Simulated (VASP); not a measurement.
Method: vdW-DF2, VASP's PBE PAW potentials (set 64) (plane waves; VASP).

A VASP calculation is set up with these files.

File KPOINTS:
```
Regular mesh
0
gamma
8 8 8
0 0 0
```

POSCAR:
```
MgSe
1
    0.0000000000     2.7742868284     2.7742868284
    2.7742868284     0.0000000000     2.7742868284
    2.7742868284     2.7742868284     0.0000000000
Mg Se
1 1
Direct
  0.0000000000   0.0000000000   0.0000000000
  0.5000000000   0.5000000000   0.5000000000
```

**INCAR**
```
PREC  =  Accurate
SIGMA  =  0.05   # width (eV)
LUSE_VDW  =  .TRUE.
ISMEAR  =  0   # Gaussian
LASPH  =  .TRUE.   # aspherical one-centre terms
LCHARG  =  .FALSE.
LREAL  =  .FALSE.   # projection in real space or not
LMAXMIX  =  4   # l cut-off of mixed one-centre charges
AGGAC  =  0.0
LWAVE  =  .FALSE.
NELM  =  100
ALGO  =  Normal
GGA  =  ML
ISIF  =  2   # forces and stress, cell fixed
SYSTEM  =  MgSe
ZAB_VDW  =  -1.8867
ENCUT  =  520   # plane-wave cut-off (eV)
EDIFF  =  1E-7   # SCF stop (eV)
```

POTCAR, in this order: Mg Se (PBE.64 set). Program: vasp_std.

The run wrote:

### OUTCAR
```
 ion  position               nearest neighbor table
   1  0.000  0.000  0.000-   2 2.77   2 2.77   2 2.77   2 2.77   2 2.77   2 2.77
   2  0.500  0.500  0.500-   1 2.77   1 2.77   1 2.77   1 2.77   1 2.77   1 2.77
  LATTYP: Found a face centered cubic cell.
 ALAT       =     5.5485736568
 Subroutine PRICEL returns:
 Original cell was already a primitive cell.
 Subroutine GETGRP returns: Found 48 space group operations
The static configuration has the point symmetry O_h .
The dynamic configuration has the point symmetry O_h .
 Subroutine INISYM returns: Found 48 space group operations
 Subroutine IBZKPT returns following result:
 Found     29 irreducible k-points:

 Following reciprocal coordinates:
            Coordinates               Weight
  0.000000  0.000000  0.000000      1.000000
  0.125000  0.000000  0.000000      8.000000
  0.250000  0.000000  0.000000      8.000000
  0.375000  0.000000  0.000000      8.000000
  0.500000  0.000000  0.000000      4.000000
  0.125000  0.125000  0.000000      6.000000
  0.250000  0.125000  0.000000     24.000000
  0.375000  0.125000  0.000000     24.000000
  0.500000  0.125000  0.000000     24.000000
 -0.375000  0.125000  0.000000     24.000000
 -0.250000  0.125000  0.000000     24.000000
 -0.125000  0.125000  0.000000     12.000000
  0.250000  0.250000  0.000000      6.000000
  0.375000  0.250000  0.000000     24.000000
  0.500000  0.250000  0.000000     24.000000
 -0.375000  0.250000  0.000000     24.000000
 -0.250000  0.250000  0.000000     12.000000
  0.375000  0.375000  0.000000      6.000000
  0.500000  0.375000  0.000000     24.000000
 -0.375000  0.375000  0.000000     12.000000
  0.500000  0.500000  0.000000      3.000000
  0.375000  0.250000  0.125000     24.000000
  0.500000  0.250000  0.125000     48.000000
 -0.375000  0.250000  0.125000     24.000000
...
```

### OSZICAR
```
       N       E                     dE             d eps       ncg     rms          rms(c)
DAV:   1     0.268406581981E+02    0.26841E+02   -0.34359E+03   464   0.790E+02
DAV:   2    -0.328129636861E+01   -0.30122E+02   -0.29367E+02   624   0.980E+01
DAV:   3    -0.436162312876E+01   -0.10803E+01   -0.10803E+01   536   0.257E+01
DAV:   4    -0.436598394604E+01   -0.43608E-02   -0.43608E-02   752   0.195E+00
DAV:   5    -0.436598579376E+01   -0.18477E-05   -0.18477E-05   552   0.363E-02    0.297E+00
DAV:   6    -0.396308902761E+01    0.40290E+00   -0.11011E+00   512   0.512E+00    0.165E+00
DAV:   7    -0.393451382667E+01    0.28575E-01   -0.32966E-01   608   0.331E+00    0.943E-01
DAV:   8    -0.394357779648E+01   -0.90640E-02   -0.25234E-02   496   0.181E+00    0.273E-01
DAV:   9    -0.394345717575E+01    0.12062E-03   -0.22594E-04   648   0.114E-01    0.161E-01
DAV:  10    -0.394363906203E+01   -0.18189E-03   -0.71785E-04   488   0.265E-01    0.494E-02
DAV:  11    -0.394362464748E+01    0.14415E-04   -0.75109E-05   536   0.495E-02    0.182E-02
DAV:  12    -0.394362618518E+01   -0.15377E-05   -0.86202E-06   544   0.228E-02    0.161E-03
DAV:  13    -0.394362642612E+01   -0.24093E-06   -0.24645E-07   544   0.702E-03    0.917E-04
DAV:  14    -0.394362640690E+01    0.19219E-07   -0.21333E-08   280   0.156E-03
   1 F= -.39436264E+01 E0= -.39436264E+01  d E =-.168285E-10
```

OUTCAR:
```
------------------------ aborting loop because EDIFF is reached ----------------------------------------
  FORCE on cell =-STRESS in cart. coord.  units (eV):
  Direction    XX          YY          ZZ          XY          YZ          ZX
  --------------------------------------------------------------------------------------
  Total        0.4767542      0.4767542      0.4767542      0.0000000      0.0000000      0.0000000
  in kB       17.8863211     17.8863211     17.8863211      0.0000000      0.0000000      0.0000000
  external PRESSURE =      17.8863211 kB  Pullay stress =       0.0000000 kB
  volume of cell :       42.71
      direct lattice vectors                 reciprocal lattice vectors
     0.000000000  2.774286828  2.774286828    -0.180226498  0.180226498  0.180226498
     2.774286828  0.000000000  2.774286828     0.180226498 -0.180226498  0.180226498
     2.774286828  2.774286828  0.000000000     0.180226498  0.180226498 -0.180226498
 POSITION                                       TOTAL-FORCE (eV/Angst)
 -----------------------------------------------------------------------------------
      0.00000      0.00000      0.00000         0.000000      0.000000      0.000000
      2.77429      2.77429      2.77429        -0.000000     -0.000000     -0.000000
 -----------------------------------------------------------------------------------
    total drift:                               -0.000000     -0.000000      0.000000
  FREE ENERGIE OF THE ION-ELECTRON SYSTEM (eV)
  ---------------------------------------------------
  free  energy   TOTEN  =        -3.9436264069 eV

  energy  without entropy=       -3.9436264069  energy(sigma->0) =       -3.94362641
```
(Selected blocks of OUTCAR.)

The compound is MgSe in the rock salt structure. This cell is one point of a volume scan, at 0.97 of the reference volume.
